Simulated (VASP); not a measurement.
Output of a VASP run:

**OSZICAR**
```
       N       E                     dE             d eps       ncg     rms          rms(c)
DAV:   1     0.452152781332E+02    0.45215E+02   -0.44886E+03   288   0.809E+02
DAV:   2    -0.139738258485E+02   -0.59189E+02   -0.55392E+02   356   0.134E+02
DAV:   3    -0.176907830923E+02   -0.37170E+01   -0.36861E+01   356   0.376E+01
DAV:   4    -0.177455079566E+02   -0.54725E-01   -0.54675E-01   348   0.529E+00
DAV:   5    -0.177464959566E+02   -0.98800E-03   -0.98797E-03   340   0.802E-01    0.473E+00
DAV:   6    -0.171687418771E+02    0.57775E+00   -0.79737E-01   308   0.409E+00    0.285E+00
DAV:   7    -0.170407885704E+02    0.12795E+00   -0.49721E-01   348   0.330E+00    0.105E+00
DAV:   8    -0.170352934643E+02    0.54951E-02   -0.32299E-02   304   0.105E+00    0.841E-02
DAV:   9    -0.170349842543E+02    0.30921E-03   -0.16280E-03   344   0.252E-01    0.297E-02
DAV:  10    -0.170349890974E+02   -0.48431E-05   -0.73976E-05   340   0.600E-02    0.286E-02
DAV:  11    -0.170349903788E+02   -0.12814E-05   -0.81299E-06   352   0.180E-02    0.378E-03
DAV:  12    -0.170349903748E+02    0.40559E-08   -0.10188E-06   208   0.643E-03
   1 F= -.17034990E+02 E0= -.17034266E+02  d E =-.170350E+02
       N       E                     dE             d eps       ncg     rms          rms(c)
DAV:   1    -0.170359192894E+02   -0.92891E-03   -0.12820E-02   344   0.635E-01    0.608E-02
DAV:   2    -0.170357200786E+02    0.19921E-03   -0.62753E-04   320   0.165E-01    0.333E-02
DAV:   3    -0.170356355951E+02    0.84483E-04   -0.18830E-04   352   0.718E-02    0.796E-03
DAV:   4    -0.170356333571E+02    0.22380E-05   -0.16023E-05   312   0.247E-02    0.273E-03
DAV:   5    -0.170356331650E+02    0.19205E-06   -0.11638E-06   224   0.688E-03
   2 F= -.17035633E+02 E0= -.17034949E+02  d E =-.642790E-03
       N       E                     dE             d eps       ncg     rms          rms(c)
DAV:   1    -0.170358908417E+02   -0.25748E-03   -0.58462E-03   340   0.429E-01    0.409E-02
DAV:   2    -0.170358004815E+02    0.90360E-04   -0.28238E-04   328   0.111E-01    0.224E-02
DAV:   3    -0.170357620057E+02    0.38476E-04   -0.85434E-05   352   0.484E-02    0.531E-03
DAV:   4    -0.170357609875E+02    0.10183E-05   -0.72855E-06   308   0.166E-02    0.185E-03
DAV:   5    -0.170357609041E+02    0.83355E-07   -0.51985E-07   188   0.462E-03
   3 F= -.17035761E+02 E0= -.17035117E+02  d E =-.770529E-03
```

**OUTCAR**
```
------------------------ aborting loop because EDIFF is reached ----------------------------------------
  FORCE on cell =-STRESS in cart. coord.  units (eV):
  Direction    XX          YY          ZZ          XY          YZ          ZX
  --------------------------------------------------------------------------------------
  Total        0.0188406      0.0188406      0.0405847     -0.0000000      0.0000000      0.0000000
  in kB        0.2421744      0.2421743      0.5216704     -0.0000000      0.0000000      0.0000000
  external PRESSURE =       0.3353397 kB  Pullay stress =       0.0000000 kB
  volume of cell :      124.65
      direct lattice vectors                 reciprocal lattice vectors
     4.507244248 -0.000000000  0.000000000     0.221865057  0.128093865 -0.000000000
    -2.253622124  3.903387561  0.000000000     0.000000000  0.256187730 -0.000000000
     0.000000000  0.000000000  7.084747787     0.000000000  0.000000000  0.141148285
 POSITION                                       TOTAL-FORCE (eV/Angst)
 -----------------------------------------------------------------------------------
     -2.25362      3.90339      0.00000         0.000000     -0.000000     -0.000000
     -0.00000      2.60226      2.59510        -0.000000      0.000000      0.016289
      2.25362      1.30113      4.48965        -0.000000     -0.000000     -0.016289
     -0.00000      2.60226      5.49668        -0.000000      0.000000      0.001772
      2.25362      1.30113      1.58807         0.000000     -0.000000     -0.001772
 -----------------------------------------------------------------------------------
    total drift:                               -0.000000      0.000000      0.000000
  FREE ENERGIE OF THE ION-ELECTRON SYSTEM (eV)
  ---------------------------------------------------
  free  energy   TOTEN  =       -17.0357609041 eV

  energy  without entropy=      -17.0344726728  energy(sigma->0) =      -17.03511679

 reached required accuracy - stopping structural energy minimisation
```
(Selected blocks of OUTCAR.)

File POSCAR:
```
Mg3Sb2
1
    4.5184100258    -0.0000000000    -0.0000000000
   -2.2592050129     3.9130574049     0.0000000000
    0.0000000000    -0.0000000000     7.0621532702
Mg Sb
3 2
Direct
  0.0000000000   0.0000000000   0.0000000000
  0.3333330000   0.6666670000   0.3664408245
  0.6666670000   0.3333330000   0.6335591755
  0.3333330000   0.6666670000   0.7755464879
  0.6666670000   0.3333330000   0.2244535121
```

Write an INCAR and KPOINTS that could have produced this output.

This is not unique; one that fits is the input of the run itself, LDA (Ceperley-Alder, Perdew-Zunger), plane waves, VASP's LDA PAW potentials (set 64).

**KPOINTS**
```
Automatic mesh
0
Gamma
5 5 3
0 0 0
```

INCAR:
```
# general
SYSTEM   =  Mg3Sb2
PREC     =  Accurate
ENCUT    =  400
LREAL    =  .FALSE.
LASPH    =  .TRUE.

# electronic loop
EDIFF    =  1E-6
NELM     =  100
ALGO     =  Normal
LMAXMIX  =  4

# smearing
ISMEAR   =  0
SIGMA    =  0.05

# ions
IBRION   =  2
NSW      =  60
ISIF     =  3
EDIFFG   =  -0.02

# output
LWAVE    =  .FALSE.
LCHARG   =  .FALSE.
```

POTCAR, in this order: Mg Sb (LDA.64 set). Program: vasp_std.

The structure comes from a computed database's Mg3Sb2 entry (P-3m1); how it stands against other phases isn't given here. This run relaxes it. Symmetry was kept, so distortions that lower it aren't found. The k-mesh is coarse (spacing up to 0.32 per Å, 2π included), so the numbers may not be converged in it. The start is the result of an earlier pass.
